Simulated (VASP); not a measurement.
The cell holds one Ca (fcc) (110) slab, with vacuum along c, ions free to move until forces fall under 0.03 eV/Å, no reconstruction beyond this cell, dipole correction on.

Data:

```
Ca
1.0
    3.90668     0.00000     0.00000
    0.00000     5.52487     0.00000
    0.00000     0.00000    26.57184
Ca
6
Direct
  0.00000   0.00000   0.31703
  0.50000   0.50000   0.38979
  0.00000   0.00000   0.46214
  0.50000   0.50000   0.53786
  0.00000   0.00000   0.61021
  0.50000   0.50000   0.68297
```

The numbers are results of PBE GGA, VASP's PBE PAW potentials (set 64) (plane waves; VASP 6.6.1), not measurements. Numerical set-up: 400 eV cut-off, 7×5×1 Γ-centred mesh, first-order Methfessel-Paxton smearing of 0.10 eV, potentials Ca_sv.

Slab and bulk use different k-meshes, so the surface energy is good to a few per cent at best.

Predict its surface energy, work function, band gap (on the k-mesh).

```yaml
surface_energy: 33 meV/Å²
work_function: 2.83 eV
band gap (on the k-mesh): none (metal, semimetal or under 0.01 eV)
```

The cell is a thin slab with vacuum, built from Ca (fcc): (110) face.
